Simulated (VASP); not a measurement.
Write the native input for VASP 6.6.1 that does the following.

```yaml
Task: single point
Functional: PBEsol
Potentials_or_basis: VASP PAW PBE potentials, release 64 (Er, O)
Cutoff: 520 eV
k_mesh: 7 × 7 × 7
Occupations: gaussian, width 0.05 eV
Spin: collinear spin, random start
Starting_moments: "[0.7, 0.0] μB"
Hubbard_terms: Er f U = 7 eV
Further_INCAR_settings: ALGO = Normal; EDIFF = 1e-06; NBANDS = 25
```

The structure of ErO lies in POSCAR:

```
ErO
1.0
    2.7442915000      0.0000000000      0.0000000000
    0.0000000000      2.7442915000      0.0000000000
    0.0000000000      0.0000000000      2.7442915000
Er O
1 1
Direct
    0.0000000000      0.0000000000      0.0000000000
    0.5000000000      0.5000000000      0.5000000000
```

The cell comes from a database or a generator and needn't be the stable form of this composition.

The input as run:

INCAR

```
SYSTEM = ErO
ALGO     = Normal         ! electronic algorithm
EDIFF    = 1E-6           ! SCF threshold, eV
ENCUT    = 520            ! plane-wave cutoff, eV
GGA      = PS             ! functional
ISIF     = 2              ! what is computed and relaxed
ISMEAR   = 0              ! smearing method
ISPIN    = 2              ! spin polarisation
LASPH    = .TRUE.         ! aspherical terms in the spheres
LCHARG   = .FALSE.        ! write CHGCAR
LDAU     = .TRUE.         ! DFT+U
LDAUJ    = 0 0          
LDAUL    = 3 -1           ! shell
LDAUPRINT= 1            
LDAUTYPE = 2            
LDAUU    = 7 0            ! U, eV
LMAXMIX  = 6              ! l up to which the mixer works
LORBIT   = 11             ! projections on sites
LREAL    = .FALSE.        ! projectors in reciprocal space
LWAVE    = .FALSE.        ! write WAVECAR
MAGMOM   = 0.7 0          ! initial moments
NBANDS   = 25             ! bands
NELM     = 150            ! most SCF steps
PREC     = Accurate       ! precision mode
SIGMA    = 0.05           ! smearing width, eV
```

KPOINTS

```
k-points
0
G
  7 7 7
  0 0 0
```

Potentials or basis: VASP PAW PBE potentials, release 64 (Er, O).

Run with:

```console
$ cat potpaw_PBE.64/Er/POTCAR potpaw_PBE.64/O/POTCAR > POTCAR
$ mpirun -np 1 vasp_std > vasp.out
```

It gave:

```json
{
  "Pressure": "37.8 GPa",
  "Band gap on the k mesh": "none (metal or under the smearing width)",
  "Net moment": "2.37 μB per cell",
  "Site moments": "Er +2.35; O -0.01 μB",
  "Valence electrons inside the program's atomic spheres": "Er 20.13; O 5.07"
}
```

Caveat: the magnetic or orbital state may not be the lowest; the pressure on the cell as given is tens of GPa; the PAW data sets were made with another functional, which shifts forces and pressure a little; spin-orbit coupling is left out, which moves the levels of the heavy elements.

Wall time 27 s on 1 thread of Intel(R) Xeon(R) 6975P-C (Granite Rapids) (shared host), peak memory 0.15 GiB.
